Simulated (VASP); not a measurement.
Calculation: modified Becke-Johnson potential (mBJ) with spin-orbit coupling, VASP's PBE PAW potentials (set 64) (plane waves; VASP).

VASP input:

INCAR:
```
SYSTEM = Al4N4
PREC = Accurate
ENCUT = 500
EDIFF = 1E-6
NELM = 200
ALGO = Normal
LREAL = .FALSE.
LASPH = .TRUE.
ISMEAR = 0
SIGMA = 0.05
METAGGA = MBJ
LMIXTAU = .TRUE.
LWAVE = .FALSE.
LCHARG = .FALSE.
ISIF = 0
LSORBIT = .TRUE.
MAGMOM = 0 0 0 0 0 0 0 0 0 0 0 0 0 0 0 0 0 0 0 0 0 0 0 0
GGA_COMPAT = .FALSE.
```

### KPOINTS
```
kpoints
0
G
  4 6 4
```

**POSCAR**
```
Al4N4
1.0
  3.1293287170  -5.4201579938   0.0000000000
  1.5646650834   2.7100794154   0.0000000000
  0.0000000000   0.0000000000   5.0104166966
Al N
4 4
Cart
  1.5646613597  -0.9033576553   2.5054352761
  1.5646649529   0.9033634939   0.0002269278
  3.1293288475  -3.6134420723   2.5054352761
  3.1293293114  -1.8067155030   0.0002269278
  1.5646617836  -0.9033579000   4.4189605986
  1.5646645290   0.9033637387   1.9137522503
  3.1293292714  -3.6134423171   4.4189605986
  3.1293288875  -1.8067152582   1.9137522503
```

POTCAR, in this order: Al N (PBE.64 set). Program: vasp_ncl. Read from the step before: WAVECAR.

The resulting files:

OUTCAR:
```
 ion  position               nearest neighbor table
   1  0.333  0.333  0.500-   6 1.90   8 1.90   6 1.90   5 1.91   2 3.09   2 3.09   4 3.09   4 3.09
                             2 3.09   2 3.09   3 3.13   3 3.13   3 3.13   3 3.13
   2  0.167  0.667  0.000-   7 1.90   5 1.90   5 1.90   6 1.91   3 3.09   3 3.09   1 3.09   1 3.09
                             1 3.09   1 3.09   4 3.13   4 3.13   4 3.13   4 3.13
   3  0.833  0.333  0.500-   6 1.90   8 1.90   8 1.90   7 1.91   2 3.09   2 3.09   4 3.09   4 3.09
                             4 3.09   4 3.09   1 3.13   1 3.13   1 3.13   1 3.13
   4  0.667  0.667  0.000-   7 1.90   5 1.90   7 1.90   8 1.91   3 3.09   3 3.09   1 3.09   1 3.09
                             3 3.09   3 3.09   2 3.13   2 3.13   2 3.13   2 3.13
   5  0.333  0.333  0.882-   2 1.90   4 1.90   2 1.90   1 1.91
   6  0.167  0.667  0.382-   3 1.90   1 1.90   1 1.90   2 1.91
   7  0.833  0.333  0.882-   2 1.90   4 1.90   4 1.90   3 1.91
   8  0.667  0.667  0.382-   3 1.90   1 1.90   3 1.90   4 1.91
  LATTYP: Found a simple orthorhombic cell.
 ALAT       =     3.1293301617
 B/A-ratio  =     1.6011147555
 C/A-ratio  =     1.7320502745
 Subroutine PRICEL returns following result:
  LATTYP: Found a hexagonal cell.
 ALAT       =     3.1293294368
 C/A-ratio  =     1.6011151263
 Subroutine GETGRP returns: Found  4 space group operations
The static configuration has the point symmetry C_1h.
 The point group associated with its full space group is C_2v.
The dynamic configuration has the point symmetry C_1h.
...
```

File OSZICAR:
```
       N       E                     dE             d eps       ncg     rms          rms(c)
DAV:   1     0.856679591580E+02    0.85668E+02   -0.73204E+00  4704   0.220E+01    0.354E+00
DAV:   2     0.851349531231E+02   -0.53301E+00   -0.50341E+00  4704   0.197E+01    0.422E+00
DAV:   3     0.847000348336E+02   -0.43492E+00   -0.22170E-01  5538   0.277E+00    0.463E+00
DAV:   4     0.853344171252E+02    0.63438E+00   -0.32866E-02  4984   0.120E+00    0.388E+00
DAV:   5     0.888990599919E+02    0.35646E+01   -0.17031E+00  5484   0.810E+00    0.561E-01
DAV:   6     0.890963933236E+02    0.19733E+00   -0.10388E-01  4860   0.287E+00    0.770E-01
DAV:   7     0.892160760793E+02    0.11968E+00   -0.55106E-02  4954   0.178E+00    0.650E-01
DAV:   8     0.890589993683E+02   -0.15708E+00   -0.48924E-03  5548   0.507E-01    0.898E-01
DAV:   9     0.896821900562E+02    0.62319E+00   -0.61729E-02  4770   0.207E+00    0.198E-01
DAV:  10     0.896735707087E+02   -0.86193E-02   -0.53234E-03  5116   0.614E-01    0.187E-01
DAV:  11     0.898057777660E+02    0.13221E+00   -0.13086E-03  5272   0.265E-01    0.259E-01
DAV:  12     0.898553696296E+02    0.49592E-01   -0.43104E-04  4902   0.180E-01    0.250E-01
DAV:  13     0.901488703275E+02    0.29350E+00   -0.22203E-03  5520   0.266E-01    0.462E-01
DAV:  14     0.902582321919E+02    0.10936E+00   -0.11527E-03  4988   0.300E-01    0.488E-01
DAV:  15     0.903197672573E+02    0.61535E-01   -0.47230E-04  4816   0.137E-01    0.575E-01
DAV:  16     0.902513173060E+02   -0.68450E-01   -0.14135E-03  5162   0.315E-01    0.526E-01
DAV:  17     0.901845382489E+02   -0.66779E-01   -0.14426E-04  5322   0.138E-01    0.466E-01
DAV:  18     0.900030779271E+02   -0.18146E+00   -0.31936E-04  5184   0.122E-01    0.254E-01
DAV:  19     0.898585285476E+02   -0.14455E+00   -0.18201E-04  5290   0.132E-01    0.117E-01
DAV:  20     0.898201880714E+02   -0.38340E-01   -0.15443E-04  4814   0.110E-01    0.859E-02
DAV:  21     0.897948932775E+02   -0.25295E-01   -0.19772E-05  5474   0.333E-02    0.623E-02
DAV:  22     0.897657751302E+02   -0.29118E-01   -0.51708E-06  5270   0.193E-02    0.268E-02
DAV:  23     0.897491029541E+02   -0.16672E-01   -0.23643E-05  5440   0.410E-02    0.122E-02
DAV:  24     0.897435954875E+02   -0.55075E-02   -0.23377E-06  4670   0.130E-02    0.787E-03
DAV:  25     0.897399869731E+02   -0.36085E-02   -0.39254E-07  2648   0.483E-03    0.415E-03
DAV:  26     0.897380386919E+02   -0.19483E-02   -0.88402E-07  2632   0.680E-03    0.225E-03
DAV:  27     0.897368785575E+02   -0.11601E-02   -0.21269E-07  2596   0.348E-03    0.102E-03
DAV:  28     0.897358776194E+02   -0.10009E-02   -0.77304E-08  2578   0.177E-03    0.593E-04
DAV:  29     0.897359393306E+02    0.61711E-04   -0.29617E-08  2580   0.160E-03    0.272E-04
DAV:  30     0.897357551927E+02   -0.18414E-03   -0.24037E-08  2576   0.963E-04    0.515E-04
DAV:  31     0.897359463733E+02    0.19118E-03   -0.38363E-09  2580   0.570E-04    0.287E-04
DAV:  32     0.897359932281E+02    0.46855E-04   -0.11442E-09  2580   0.370E-04    0.227E-04
DAV:  33     0.897360863153E+02    0.93087E-04   -0.47038E-10  2580   0.262E-04    0.125E-04
DAV:  34     0.897361024021E+02    0.16087E-04   -0.23275E-10  2580   0.252E-04    0.123E-04
DAV:  35     0.897361897415E+02    0.87339E-04   -0.24212E-10  2580   0.231E-04    0.136E-05
DAV:  36     0.897362097384E+02    0.19997E-04   -0.15593E-10  2580   0.232E-04    0.177E-05
DAV:  37     0.897362126714E+02    0.29329E-05   -0.55814E-12  2580   0.205E-04    0.107E-05
DAV:  38     0.897362095557E+02   -0.31157E-05   -0.10469E-12  2580   0.205E-04    0.645E-06
DAV:  39     0.897362085541E+02   -0.10016E-05    0.13742E-12  2580   0.205E-04    0.407E-06
DAV:  40     0.897362079922E+02   -0.56186E-06   -0.41934E-13  2580   0.205E-04
   1 F= 0.89736208E+02 E0= 0.89736208E+02  d E =-.387505E-18  mag=     0.0000    -0.0000    -0.0000
```

File OUTCAR:
```
------------------------ aborting loop because EDIFF is reached ----------------------------------------
  volume of cell :       84.98
      direct lattice vectors                 reciprocal lattice vectors
     3.129328717 -5.420157994  0.000000000     0.159778652 -0.092248248  0.000000000
     1.564665083  2.710079415  0.000000000     0.319557254  0.184496410  0.000000000
     0.000000000  0.000000000  5.010416697     0.000000000  0.000000000  0.199584198
  FREE ENERGIE OF THE ION-ELECTRON SYSTEM (eV)
  ---------------------------------------------------
  free  energy   TOTEN  =        89.7362079922 eV

  energy  without entropy=       89.7362079922  energy(sigma->0) =       89.73620799

     CMBJ =    1.0000

     CMBJA=   -0.0120

     CMBJB=    1.0230

     CMBJE=    0.5000

    CMBJ =    1.2935

 Ion:    1  E_soc:     -0.0000832

 Ion:    2  E_soc:     -0.0000832

 Ion:    3  E_soc:     -0.0000832

 Ion:    4  E_soc:     -0.0000832

 Ion:    5  E_soc:     -0.0000467

 Ion:    6  E_soc:     -0.0000467

 Ion:    7  E_soc:     -0.0000467

 Ion:    8  E_soc:     -0.0000467
```
(Selected blocks of OUTCAR.)

### OUTCAR
```
 val. band max:        6.0172995837   @ k =   0.0000   0.0000   0.0000

 cond. band min:      11.2243179540   @ k =   0.0000   0.0000   0.0000


 Fermi energy:         6.3099688177

 k-point     1 :       0.0000    0.0000    0.0000
  band No.  band energies     occupation
      1      -9.5333      1.00000
      2      -9.5333      1.00000
      3      -7.8687      1.00000
      4      -7.8687      1.00000
      5      -7.7174      1.00000
      6      -7.7174      1.00000
      7      -7.2745      1.00000
      8      -7.2745      1.00000
      9       0.5042      1.00000
     10       0.5042      1.00000
     11       0.9875      1.00000
     12       0.9875      1.00000
     13       2.1076      1.00000
     14       2.1076      1.00000
     15       2.8955      1.00000
     16       2.8955      1.00000
     17       3.9950      1.00000
     18       3.9950      1.00000
     19       4.4299      1.00000
     20       4.4299      1.00000
     21       5.1366      1.00000
     22       5.1366      1.00000
     23       5.1503      1.00000
     24       5.1503      1.00000
     25       5.3073      1.00000
     26       5.3073      1.00000
     27       5.7906      1.00000
     28       5.7906      1.00000
     29       5.8027      1.00000
     30       5.8027      1.00000
     31       6.0173      1.00000
     32       6.0173      1.00000
     33      11.2243      0.00000
     34      11.2243      0.00000
     35      13.1933      0.00000
     36      13.1933      0.00000
     37      13.2398      0.00000
     38      13.2398      0.00000
     39      13.7713      0.00000
     40      13.7713      0.00000
     41      15.2308      0.00000
     42      15.2308      0.00000

 k-point     2 :       0.2500    0.0000    0.0000
  band No.  band energies     occupation
      1      -9.3585      1.00000
      2      -9.3585      1.00000
      3      -8.2482      1.00000
      4      -8.2476      1.00000
      5      -7.6244      1.00000
      6      -7.6232      1.00000
...
```

mBJ is a potential without an energy functional, so only the levels count.

The cell is a supercell. The cell's shape comes from a PBE relaxation.
